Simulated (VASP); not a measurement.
# MoPt3 (Pm-3m) in VASP: further runs

MoPt3 is run at these levels: r2SCAN; tasks: single point.

All numbers are computed with VASP 6.6.1; they aren't measurements. Logs are shortened: lines on timing, memory, paths and dates and some standing lists are left out, and cuts for length are marked.

### Step 1. The cell of the first run

Symmetry: Pm-3m, No. 221, cubic system. The conventional cell has a = 3.953 Å, b = 3.953 Å, c = 3.953 Å, α = 90.00°, β = 90.00°, γ = 90.00°. Within 3.7 Å of Mo (site symmetry m-3m) lie 12 Pt at 2.80 Å. Within 3.7 Å of Pt (site symmetry 4/mmm) lie 4 Mo at 2.80 Å and 8 Pt at 2.80 Å.

### Step 2. Single point, r2SCAN

File POSCAR:

```
MoPt3
1.0
    3.9534414709      0.0000000000      0.0000000000
    0.0000000000      3.9534414709      0.0000000000
    0.0000000000      0.0000000000      3.9534414709
Mo Pt
1 3
Direct
    0.0000000000      0.0000000000      0.0000000000
    0.0000000000      0.5000000000      0.5000000000
    0.5000000000      0.0000000000      0.5000000000
    0.5000000000      0.5000000000      0.0000000000
```

File INCAR.step1:

```
ALGO = Normal
EDIFF = 1E-4
ENCUT = 520
GGA = PE
ISMEAR = 0
LASPH = T
LCHARG = F
LREAL = F
LWAVE = T
NBANDS = 30
NELM = 80
PREC = Accurate
SIGMA = 0.1
```

File INCAR.step2:

```
ALGO = Normal
EDIFF = 1E-6
ENCUT = 520
ISIF = 2
ISMEAR = 0
ISTART = 1
LASPH = T
LCHARG = F
LMIXTAU = T
LREAL = F
LWAVE = F
METAGGA = R2SCAN
NBANDS = 30
NELM = 80
PREC = Accurate
SIGMA = 0.1
```

File KPOINTS:

```
k-points
0
Gamma
  4 4 4
```

Potentials or basis: VASP PAW PBE potentials, release 64 (Mo_sv, Pt).

On the command line:

```bash
cat potpaw_PBE.64/Mo_sv/POTCAR potpaw_PBE.64/Pt/POTCAR > POTCAR
cp INCAR.step1 INCAR
mpirun -np 1 vasp_std > vasp.out
cp INCAR.step2 INCAR
mpirun -np 1 vasp_std > vasp.out
```

OUTCAR:

```text
EDIFF = 1E-6
   ENCUT = 520
   ISIF = 2
   ISMEAR = 0
   ISTART = 1
   LASPH = T
   LREAL = F
   METAGGA = R2SCAN
   NELM = 80
   PREC = Accurate

 ion  position               nearest neighbor table
   1  0.000  0.000  0.000-   2 2.80   3 2.80   4 2.80   2 2.80   3 2.80   2 2.80   4 2.80   2 2.80
                             3 2.80   4 2.80   3 2.80   4 2.80
   2  0.000  0.500  0.500-   1 2.80   3 2.80   4 2.80   1 2.80   4 2.80   1 2.80   3 2.80   1 2.80
                             3 2.80   4 2.80   4 2.80   3 2.80
   3  0.500  0.000  0.500-   1 2.80   2 2.80   4 2.80   1 2.80   4 2.80   2 2.80   4 2.80   4 2.80
                             1 2.80   2 2.80   1 2.80   2 2.80
   4  0.500  0.500  0.000-   1 2.80   2 2.80   3 2.80   2 2.80   3 2.80   1 2.80   3 2.80   3 2.80
                             1 2.80   2 2.80   2 2.80   1 2.80

  LATTYP: Found a simple cubic cell.
 ALAT       =     3.9534414709

  Lattice vectors:

 A1 = (   3.9534414709,   0.0000000000,   0.0000000000)
 A2 = (   0.0000000000,   3.9534414709,   0.0000000000)
 A3 = (   0.0000000000,   0.0000000000,   3.9534414709)

Analysis of symmetry for initial positions (statically):
=====================================================================
 Subroutine PRICEL returns:
 Original cell was already a primitive cell.

 Routine SETGRP: Setting up the symmetry group for a
 simple cubic supercell.

 Subroutine GETGRP returns: Found 48 space group operations
 (whereof 48 operations were pure point group operations)
 out of a pool of 48 trial point group operations.

The static configuration has the point symmetry O_h .

Analysis of symmetry for dynamics (positions and initial velocities):
=====================================================================
 Subroutine PRICEL returns:
 Original cell was already a primitive cell.

 Routine SETGRP: Setting up the symmetry group for a
 simple cubic supercell.

 Subroutine GETGRP returns: Found 48 space group operations
 (whereof 48 operations were pure point group operations)
 out of a pool of 48 trial point group operations.

The dynamic configuration has the point symmetry O_h .

 Subroutine INISYM returns: Found 48 space group operations
 (whereof 48 operations are pure point group operations),
 and found     1 'primitive' translations

----------------------------------------------------------------------------------------
[... 81 lines left out ...]
   NELM   =     80;   NELMIN=  2; NELMDL=  0     # of ELM steps
   EDIFF  = 0.1E-05   stopping-criterion for ELM
   LREAL  =      F    real-space projection
   EDIFFG = 0.1E-04   stopping-criterion for IOM
   NSW    =      0    number of steps for IOM
   IBRION =     -1    ionic relax: 0-MD 1-quasi-New 2-CG
   NFREE  =      0    steps in history (QN), initial steepest desc. (CG)
   ISIF   =      2    stress and relaxation
   ISYM   =      2    0-nonsym 1-usesym 2-fastsym
   POTIM  = 0.5000    time-step for ionic-motion
   TEBEG  =    0.0;   TEEND  =   0.0 temperature during run
   PSTRESS=    0.0 pullay stress
   NELECT =      44.0000    total number of electrons
   NUPDOWN=      -1.0000    fix difference up-down
   EMIN   =  10.00;   EMAX   =-10.00  energy-range for DOS
   EFERMI =   0.00;   METHOD = LEGACY
   ISMEAR =     0;   SIGMA  =   0.10  broadening in eV -4-tet -1-fermi 0-gaus
   EFERMI_NEDOS =   21; number of points for ismear=-14 and -15
   IALGO  =     38    algorithm
   IMIX   =      4    mixing-type and parameters
     AMIX     =   0.40;   BMIX     =  1.00
     AMIX_MAG =   1.60;   BMIX_MAG =  1.00
  volume/ion in A,a.u.               =      15.45       104.25
  Fermi-wavevector in a.u.,A,eV,Ry     =   1.461898  2.762587 29.077634  2.137146
  Thomas-Fermi vector in A             =   2.578175
   LORBIT       =      0    0 simple, 1 ext, 2 COOP (PROOUT), +10 PAW based schemes
   METAGGA = R2SCAN    functional components
   LHFCALC =     F    Hartree Fock is set to
   AEXX    =    0.0000 exact exchange contribution
   IVDW    =     0    specifies the selected vdW correction
   LEPSILON=     F    determine dielectric tensor
   LRPA    =     F    only Hartree local field effects (RPA)
 non-spin polarized calculation
 Gauss-broadening in eV      SIGMA  =   0.10
  energy-cutoff  :      520.00
  volume of cell :       61.79
 maximum number of plane-waves:      1743
 NGX is ok and might be reduce to    30
   NGX = 15   NGY = 15   NGZ = 15

 number of electron      44.0000011 magnetization

 Free energy of the ion-electron system (eV)
  ---------------------------------------------------
  ext. energy  EPLUGINS =         0.00000000
  ---------------------------------------------------
  free energy    TOTEN  =      -181.02525670 eV

  energy without entropy =     -181.00480779  energy(sigma->0) =     -181.01503224

 E-fermi :  11.7637     XC(G=0): -14.5555

 val. band max:       11.6708473851   @ k =   0.5000   0.2500   0.0000
 cond. band min:      11.7755372173   @ k =   0.2500   0.2500   0.0000
 fundamental gap:      0.1046898322
 Fermi energy:        11.7636851133

 k-point     1 :       0.0000    0.0000    0.0000
  band No.  band energies     occupation
      1     -51.9545      2.00000
      2     -25.2901      2.00000
      3     -25.2901      2.00000
      4     -25.2901      2.00000
      5       1.3333      2.00000
      6       4.2114      2.00000
[... 319 lines left out ...]
     29      17.9939      0.00000
     30      17.9939      0.00000

------------------------ aborting loop because EDIFF is reached ----------------------------------------

  FORCE on cell =-STRESS in cart. coord.  units (eV):
  Direction    XX          YY          ZZ          XY          YZ          ZX
  --------------------------------------------------------------------------------------
  -------------------------------------------------------------------------------------
  Total       -1.1903320     -1.1903320     -1.1903320     -0.0000000     -0.0000000      0.0000000
  in kB      -30.8640396    -30.8640396    -30.8640396     -0.0000000     -0.0000000      0.0000000
  external PRESSURE =     -30.8640396 kB  Pullay stress =       0.0000000 kB

 VOLUME and BASIS-vectors are now :
 -----------------------------------------------------------------------------
  energy-cutoff  :      520.00
  volume of cell :       61.79
      direct lattice vectors                 reciprocal lattice vectors
     3.953441471  0.000000000  0.000000000     0.252944177  0.000000000  0.000000000
     0.000000000  3.953441471  0.000000000     0.000000000  0.252944177  0.000000000
     0.000000000  0.000000000  3.953441471     0.000000000  0.000000000  0.252944177

 POSITION                                       TOTAL-FORCE (eV/Angst)
 -----------------------------------------------------------------------------------
      0.00000      0.00000      0.00000         0.000000      0.000000      0.000000
      0.00000      1.97672      1.97672         0.000000      0.000000      0.000000
      1.97672      0.00000      1.97672         0.000000      0.000000      0.000000
      1.97672      1.97672      0.00000         0.000000      0.000000      0.000000
 -----------------------------------------------------------------------------------
    total drift:                                0.000000      0.000000     -0.000000

  FREE ENERGIE OF THE ION-ELECTRON SYSTEM (eV)
  ---------------------------------------------------
  free  energy   TOTEN  =      -181.0252567016 eV

  energy  without entropy=     -181.0048077853  energy(sigma->0) =     -181.01503224
```

Run time: 59 s. Hardware: 1 thread of Intel Xeon Platinum 8375C at 2.90GHz (Ice Lake), shared host; peak memory 0.18 GiB.

What came out:

```yaml
Free_energy: -181.0253 eV
Pressure: -3.1 GPa
Band_gap_on_the_k_mesh: zero (band 22 reaches 12.93 eV, above the bottom of band 23 at 11.30 eV)
```

Caveat: the k points lie up to 0.40 Å⁻¹ apart; the PAW data sets were made with another functional, which shifts forces and pressure a little; spin-orbit coupling is left out, which moves the levels of the heavy elements.

### Step 3. Single point, r2SCAN

This run uses another cell than the first one, of 15.25 Å³/atom, 0.987 times its volume.

File POSCAR:

```
MoPt3
1.0
    3.9367360055      0.0000000000      0.0000000000
    0.0000000000      3.9367360055      0.0000000000
    0.0000000000      0.0000000000      3.9367360055
Mo Pt
1 3
Direct
    0.0000000000      0.0000000000      0.0000000000
    0.0000000000      0.5000000000      0.5000000000
    0.5000000000      0.0000000000      0.5000000000
    0.5000000000      0.5000000000      0.0000000000
```

File INCAR.step1:

```
SYSTEM = MoPt3
PREC = Accurate
ENCUT = 520
ISMEAR = 0
SIGMA = 0.1
LREAL = .False.
LASPH = .True.
NELM = 100
NBANDS = 30
GGA = PE
ALGO = Normal
EDIFF = 1E-4
LWAVE = .True.
LCHARG = .False.
```

File INCAR.step2:

```
SYSTEM = MoPt3
PREC = Accurate
ENCUT = 520
EDIFF = 1E-7
ISMEAR = 0
SIGMA = 0.1
LREAL = .False.
LASPH = .True.
NELM = 100
ALGO = Normal
ISIF = 2
LWAVE = .False.
LCHARG = .False.
METAGGA = R2SCAN
LMIXTAU = .True.
NBANDS = 30
ISTART = 1
```

File KPOINTS:

```
regular mesh
0
Gamma
  12 12 12
  0 0 0
```

Potentials or basis: VASP PAW PBE potentials, release 64 (Mo_sv, Pt).

On the command line:

```bash
cat potpaw_PBE.64/Mo_sv/POTCAR potpaw_PBE.64/Pt/POTCAR > POTCAR
cp INCAR.step1 INCAR
mpirun -np 1 vasp_std > vasp.out
cp INCAR.step2 INCAR
mpirun -np 1 vasp_std > vasp.out
```

Wall time 6.3 min (1 thread of Intel Xeon Platinum 8375C at 2.90GHz (Ice Lake), shared host); peak memory 0.27 GiB.

It converged, with:

```
Free energy            : -181.0330 eV
Pressure               : 0.8 GPa
Band gap on the k mesh : zero (band 22 reaches 13.23 eV, above the bottom of band 23 at 11.51 eV)
```

Levels at points of the mesh, in eV from the Fermi level:
```
           k point  band 20  band 21  band 22  band 23  band 24  band 25
(0.00, 0.00, 0.00)    -0.10     1.30     1.30     1.77     1.77     1.77
(0.50, 0.00, 0.00)    -1.57    -0.92    -0.92    -0.09    -0.01     0.44
(0.50, 0.50, 0.00)    -2.55    -2.36    -0.37    -0.37    -0.23     1.44
(0.50, 0.50, 0.50)    -0.61    -0.41    -0.41    -0.41     1.03     1.03
```

Caveat: the PAW data sets were made with another functional, which shifts forces and pressure a little; spin-orbit coupling is left out, which moves the levels of the heavy elements.
